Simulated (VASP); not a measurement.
# AgPb2 (P1) in VASP: single point with r2SCAN

Aim: the single point of AgPb2 with r2SCAN.

All numbers are computed with VASP 6.6.1; they aren't measurements. Logs are shortened: lines on timing, memory, paths and dates and some standing lists are left out, and cuts for length are marked.

## 1. Starting point

The typed cell holds 6 atoms: a = 5.937 Å, b = 5.942 Å, c = 5.942 Å, α = 104.46°, β = 120.00°, γ = 60.03°.

The cell was built by a generator and needn't be a form met in nature.

## 2. Single point, r2SCAN

POSCAR

```
AgPb2
1.0
   -0.0010791000     -0.0008025900      5.9374812900
    3.6393202800     -3.6393771800      2.9685714500
    3.6396566900      3.6386344900     -2.9698941200
Ag Pb
2 4
Direct
    0.2507020000      0.9867130000      0.9926780000
    0.7675480000      0.0062270000      0.0102590000
    0.6560370000      0.5068750000      0.8065730000
    0.1509140000      0.1928430000      0.5115380000
    0.3474510000      0.4984710000      0.1855550000
    0.8612630000      0.7978380000      0.5132180000
```

INCAR.step1

```
PREC = Accurate
ENCUT = 520
ISMEAR = -5
SIGMA = 0.1
LREAL = False
LASPH = True
NELM = 100
LMAXMIX = 4
NBANDS = 48
GGA = PE
ALGO = Normal
EDIFF = 1E-4
LWAVE = True
LCHARG = False
```

INCAR.step2

```
PREC = Accurate
ENCUT = 520
EDIFF = 1E-6
ISMEAR = -1
SIGMA = 0.1
LREAL = False
LASPH = True
NELM = 100
ALGO = Normal
ISIF = 2
LWAVE = False
LCHARG = False
LMAXMIX = 4
METAGGA = R2SCAN
LMIXTAU = True
LORBIT = 11
NBANDS = 48
ISTART = 1
```

KPOINTS

```
Automatic mesh
0
Gamma
  4 4 4
```

Potentials or basis: VASP PAW PBE potentials, release 64 (Ag, Pb_d).

Command:

```bash
> cat potpaw_PBE.64/Ag/POTCAR potpaw_PBE.64/Pb_d/POTCAR > POTCAR
> cp INCAR.step1 INCAR
> mpirun -np 1 vasp_std > vasp.out
> cp INCAR.step2 INCAR
> mpirun -np 1 vasp_std > vasp.out
```

OUTCAR:

```text
PREC = Accurate
   ENCUT = 520
   EDIFF = 1E-6
   ISMEAR = -1
   LREAL = False
   LASPH = True
   NELM = 100
   ISIF = 2
   METAGGA = R2SCAN
   LORBIT = 11
   ISTART = 1

 ion  position               nearest neighbor table
   1  0.251  0.987  0.993-   2 2.87   6 3.02   4 3.06   3 3.06   5 3.07   2 3.08   3 3.18   5 3.20
                             6 3.23   4 3.25
   2  0.768  0.006  0.010-   1 2.87   4 3.06   1 3.08   5 3.11   5 3.11   6 3.11   3 3.13   3 3.17
                             4 3.19   6 3.20
   3  0.656  0.507  0.807-   1 3.06   2 3.13   2 3.17   1 3.18   5 3.20   5 3.54   5 3.56   4 3.64
                             6 3.64   6 3.66   4 3.77   4 3.84   6 3.93   6 3.95   4 3.97
   4  0.151  0.193  0.512-   1 3.06   2 3.06   6 3.11   2 3.19   1 3.25   6 3.54   3 3.64   6 3.66
                             5 3.70   3 3.77   5 3.81   5 3.81   3 3.84   5 3.95   3 3.97
   5  0.347  0.498  0.186-   1 3.07   2 3.11   2 3.11   3 3.20   1 3.20   3 3.54   3 3.56   4 3.70
                             6 3.74   6 3.75   6 3.79   4 3.81   4 3.81   4 3.95   6 3.98
   6  0.861  0.798  0.513-   1 3.02   2 3.11   4 3.11   2 3.20   1 3.23   4 3.54   3 3.64   4 3.66
                             3 3.66   5 3.74   5 3.75   5 3.79   3 3.93   3 3.95   5 3.98

  LATTYP: Found a triclinic cell.
 ALAT       =     5.9419721353
 B/A-ratio  =     1.7320390675
 C/A-ratio  =     0.9999306340
 COS(alpha) =     0.0000135482
 COS(beta)  =     0.2496228218
 COS(gamma) =     0.8662434914

  Lattice vectors:

 A1 = (  -3.6396566900,  -3.6386344900,   2.9698941200)
 A2 = (  -7.2782342800,  -7.2764663900,   0.0023069500)
 A3 = (   3.6393202800,  -3.6393771800,   2.9685714500)

Analysis of symmetry for initial positions (statically):
=====================================================================
 Subroutine PRICEL returns:
 Original cell was already a primitive cell.

 Routine SETGRP: Setting up the symmetry group for a
 triclinic supercell.

 Subroutine GETGRP returns: Found  1 space group operations
 (whereof  1 operations were pure point group operations)
 out of a pool of  2 trial point group operations.

The static configuration has the point symmetry C_1 .

Analysis of symmetry for dynamics (positions and initial velocities):
=====================================================================
 Subroutine PRICEL returns:
 Original cell was already a primitive cell.

 Routine SETGRP: Setting up the symmetry group for a
 triclinic supercell.

 Subroutine GETGRP returns: Found  1 space group operations
 (whereof  1 operations were pure point group operations)
 out of a pool of  2 trial point group operations.

The dynamic configuration has the point symmetry C_1 .

 Subroutine INISYM returns: Found  1 space group operations
 (whereof  1 operations are pure point group operations),
 and found     1 'primitive' translations

----------------------------------------------------------------------------------------

                                     Primitive cell

  volume of cell :     157.2561

  direct lattice vectors                    reciprocal lattice vectors
    -0.001079100 -0.000802590  5.937481290     0.000044631  0.137438105  0.168440169
     3.639320280 -3.639377180  2.968571450     0.137367925 -0.137401298  0.000006393
     3.639656690  3.638634490 -2.969894120     0.137395973  0.137429346  0.000043548

  length of vectors
     5.937481442  5.941559965  5.941972135     0.217396700  0.194291182  0.194330853

  position of ions in fractional coordinates (direct lattice)
     0.250702000  0.986713000  0.992678000
     0.767548000  0.006227000  0.010259000
     0.656037000  0.506875000  0.806573000
     0.150914000  0.192843000  0.511538000
     0.347451000  0.498471000  0.185555000
     0.861263000  0.797838000  0.513218000

  ion indices of the primitive-cell ions
   primitive index   ion index
                 1           1
                 2           2
                 3           3
                 4           4
                 5           5
                 6           6

----------------------------------------------------------------------------------------

 KPOINTS: Automatic mesh

Automatic generation of k-mesh.
 Grid dimensions read from file:
 generate k-points for:    4    4    4

 Generating k-lattice:

  Cartesian coordinates                     Fractional coordinates (reciprocal lattice)
     0.000011158  0.034359526  0.042110042     0.250000000  0.000000000  0.000000000
     0.034341981 -0.034350324  0.000001598     0.000000000  0.250000000 -0.000000000
     0.034348993  0.034357337  0.000010887    -0.000000000 -0.000000000  0.250000000

  Length of vectors
     0.054349175  0.048572796  0.048582713

  Shift w.r.t. Gamma in fractional coordinates (k-lattice)
     0.000000000  0.000000000  0.000000000

 Subroutine IBZKPT returns following result:
 ===========================================

 Found     36 irreducible k-points:

 Following reciprocal coordinates:
            Coordinates               Weight
  0.000000  0.000000  0.000000      1.000000
  0.250000  0.000000  0.000000      2.000000
  0.500000  0.000000  0.000000      1.000000
  0.000000  0.250000 -0.000000      2.000000
  0.250000  0.250000  0.000000      2.000000
  0.500000  0.250000  0.000000      2.000000
[... 16 lines left out ...]
  0.000000 -0.250000  0.250000      2.000000
  0.250000 -0.250000  0.250000      2.000000
 [... further k-points ...]
   k-points           NKPTS =     36   k-points in BZ     NKDIM =     36   number of bands    NBANDS=     48
   number of dos      NEDOS =    301   number of ions     NIONS =      6
   total plane-waves  NPLWV = 110592
   dimension x,y,z NGX =    48 NGY =   48 NGZ =   48
   dimension x,y,z NGXF=    96 NGYF=   96 NGZF=   96
   ions per type =               2   4
   NGX,Y,Z   is equivalent  to a cutoff of  13.44, 13.43, 13.43 a.u.
   NGXF,Y,Z  is equivalent  to a cutoff of  26.88, 26.86, 26.86 a.u.
 SYSTEM =  unknown system
   PREC   = accura    normal or accurate (medium, high low for compatibility)
   ISTART =      1    job   : 0-new  1-cont  2-samecut
   ICHARG =      0    charge: 1-file 2-atom 10-const
   ISPIN  =      1    spin polarized calculation?
   LNONCOLLINEAR =      F non collinear calculations
   LSORBIT =      F    spin-orbit coupling
   LASPH  =      T    aspherical Exc in radial PAW
   ENCUT  =  520.0 eV  38.22 Ry    6.18 a.u.  11.04 11.05 11.05*2*pi/ulx,y,z
   NELM   =    100;   NELMIN=  2; NELMDL=  0     # of ELM steps
   EDIFF  = 0.1E-05   stopping-criterion for ELM
   LREAL  =      F    real-space projection
   EDIFFG = 0.1E-04   stopping-criterion for IOM
   NSW    =      0    number of steps for IOM
   IBRION =     -1    ionic relax: 0-MD 1-quasi-New 2-CG
   NFREE  =      0    steps in history (QN), initial steepest desc. (CG)
   ISIF   =      2    stress and relaxation
   ISYM   =      2    0-nonsym 1-usesym 2-fastsym
   POTIM  = 0.5000    time-step for ionic-motion
   TEBEG  =    0.0;   TEEND  =   0.0 temperature during run
   PSTRESS=    0.0 pullay stress
   NELECT =      78.0000    total number of electrons
   NUPDOWN=      -1.0000    fix difference up-down
   EMIN   =  10.00;   EMAX   =-10.00  energy-range for DOS
   EFERMI =   0.00;   METHOD = LEGACY
   ISMEAR =    -1;   SIGMA  =   0.10  broadening in eV -4-tet -1-fermi 0-gaus
   EFERMI_NEDOS =   21; number of points for ismear=-14 and -15
   IALGO  =     38    algorithm
   IMIX   =      4    mixing-type and parameters
     AMIX     =   0.40;   BMIX     =  1.00
     AMIX_MAG =   1.60;   BMIX_MAG =  1.00
  volume/ion in A,a.u.               =      26.21       176.87
  Fermi-wavevector in a.u.,A,eV,Ry     =   1.295897  2.448891 22.848938  1.679350
  Thomas-Fermi vector in A             =   2.427388
   LORBIT       =     11    0 simple, 1 ext, 2 COOP (PROOUT), +10 PAW based schemes
   METAGGA = R2SCAN    functional components
   LHFCALC =     F    Hartree Fock is set to
   AEXX    =    0.0000 exact exchange contribution
   IVDW    =     0    specifies the selected vdW correction
   LEPSILON=     F    determine dielectric tensor
   LRPA    =     F    only Hartree local field effects (RPA)
 non-spin polarized calculation
  energy-cutoff  :      520.00
  volume of cell :      157.26
 maximum number of plane-waves:      4256
 NGX is ok and might be reduce to    48
   NGX = 23   NGY = 23   NGZ = 23

 number of electron      78.0000001 magnetization

 Free energy of the ion-electron system (eV)
  ---------------------------------------------------
  ext. energy  EPLUGINS =         0.00000000
  ---------------------------------------------------
  free energy    TOTEN  =      -267.63218375 eV

  energy without entropy =     -267.53811059  energy(sigma->0) =     -267.58514717

 E-fermi :   7.4942     XC(G=0): -11.2997

 val. band max:        7.4290872231   @ k =   0.5000   0.2500   0.0000
 cond. band min:       7.5521242499   @ k =   0.5000   0.2500   0.2500
 fundamental gap:      0.1230370268
 Fermi energy:         7.4942427982

 k-point     1 :       0.0000    0.0000    0.0000
  band No.  band energies     occupation
      1     -10.3858      2.00000
      2     -10.3380      2.00000
      3     -10.3258      2.00000
      4     -10.3139      2.00000
      5     -10.2987      2.00000
      6     -10.2788      2.00000
[... 40 lines left out ...]
     47      11.7775      0.00000
     48      13.7617      0.00000
[... 1171 lines left out ...]
     47      12.4195      0.00000
     48      13.1373      0.00000

 [... further k-points ...]

------------------------ aborting loop because EDIFF is reached ----------------------------------------

  FORCE on cell =-STRESS in cart. coord.  units (eV):
  Direction    XX          YY          ZZ          XY          YZ          ZX
  --------------------------------------------------------------------------------------
  -------------------------------------------------------------------------------------
  Total        0.2885938      0.1966358     -1.0266286     -0.3012369     -0.0472881      0.0426420
  in kB        2.9402895      2.0033912    -10.4596343     -3.0691017     -0.4817874      0.4344513
  external PRESSURE =      -1.8386512 kB  Pullay stress =       0.0000000 kB

 VOLUME and BASIS-vectors are now :
 -----------------------------------------------------------------------------
  energy-cutoff  :      520.00
  volume of cell :      157.26
      direct lattice vectors                 reciprocal lattice vectors
    -0.001079100 -0.000802590  5.937481290     0.000044631  0.137438105  0.168440169
     3.639320280 -3.639377180  2.968571450     0.137367925 -0.137401298  0.000006393
     3.639656690  3.638634490 -2.969894120     0.137395973  0.137429346  0.000043548

 POSITION                                       TOTAL-FORCE (eV/Angst)
 -----------------------------------------------------------------------------------
      7.20370      0.02077      1.46952         0.266717      0.054597      0.215842
      0.05917      0.01405      4.54532        -0.045588     -0.023136     -0.278061
      4.77962      1.08959      3.00447         0.160074      0.236737      0.072433
      2.56348      1.15935     -0.05070        -0.365585      0.313002      0.136102
      2.48908     -1.13924      2.99165        -0.217563     -0.057735     -0.046845
      4.77060     -1.03691      5.95797         0.201944     -0.523465     -0.099470
 -----------------------------------------------------------------------------------
    total drift:                                0.000445      0.000301      0.000023

  FREE ENERGIE OF THE ION-ELECTRON SYSTEM (eV)
  ---------------------------------------------------
  free  energy   TOTEN  =      -267.6321837507 eV

  energy  without entropy=     -267.5381105917  energy(sigma->0) =     -267.58514717

 total charge

# of ion       s       p       d       tot
------------------------------------------
    1        0.440   0.264   9.165   9.868
    2        0.438   0.261   9.165   9.864
    3        1.370   0.779   9.800  11.949
    4        1.367   0.786   9.800  11.953
    5        1.366   0.784   9.799  11.950
    6        1.369   0.784   9.800  11.953
--------------------------------------------------
tot          6.350   3.659  57.528  67.537
```

Wall time 8.8 min (1 thread of Intel Xeon 6975P-C (Granite Rapids), shared host); peak memory 0.48 GiB.

Results:

| Item | Value |
| --- | --- |
| Free energy | -267.6322 eV |
| Pressure | -0.2 GPa |
| Largest force | 0.570 eV/Å |
| Band gap on the k mesh | none (metal or under the smearing width) |
| Valence electrons inside the program's atomic spheres | Ag 9.87, 9.86; Pb 11.95 |

Forces on the atoms (eV/Å):
```
Ag   0.267  0.055  0.216
Ag  -0.046 -0.023 -0.278
Pb   0.160  0.237  0.072
Pb  -0.366  0.313  0.136
Pb  -0.218 -0.058 -0.047
Pb   0.202 -0.523 -0.099
```

Levels at points of the mesh, in eV from the Fermi level:
```
           k point  band 35  band 36  band 37  band 38  band 39  band 40  band 41  band 42  band 43  band 44
(0.00, 0.00, 0.00)    -2.78    -1.87    -1.70    -1.65    -1.62    -1.48    -1.43    -0.58     1.68     2.91
(0.50, 0.00, 0.00)    -3.71    -3.64    -1.26    -1.01     0.09     0.21     1.51     1.71     2.98     3.25
(0.00, 0.50, 0.00)    -3.01    -2.11    -1.97    -1.67    -1.38    -1.21     0.90     3.08     3.23     3.50
(0.50, 0.50, 0.00)    -3.68    -3.60    -1.21    -1.08     0.11     0.17     1.50     1.78     2.99     3.02
(0.00, 0.00, 0.50)    -3.11    -2.22    -1.95    -1.74    -1.33    -1.12     0.92     2.96     3.24     3.52
(0.50, 0.00, 0.50)    -3.70    -3.64    -1.19    -1.15     0.13     0.16     1.61     1.65     2.93     3.09
(0.00, 0.50, 0.50)    -4.60    -2.97    -0.99     0.64     0.80     0.90     1.80     2.13     2.30     3.96
(0.50, 0.50, 0.50)    -3.67    -3.60    -1.26    -1.08     0.10     0.12     1.57     1.63     2.89     3.10
```

Caveat: the PAW data sets were made with another functional, which shifts forces and pressure a little; tetrahedron occupations give inexact forces and stress in metals. The run has no spin-orbit coupling, so splittings on Pb are missing.
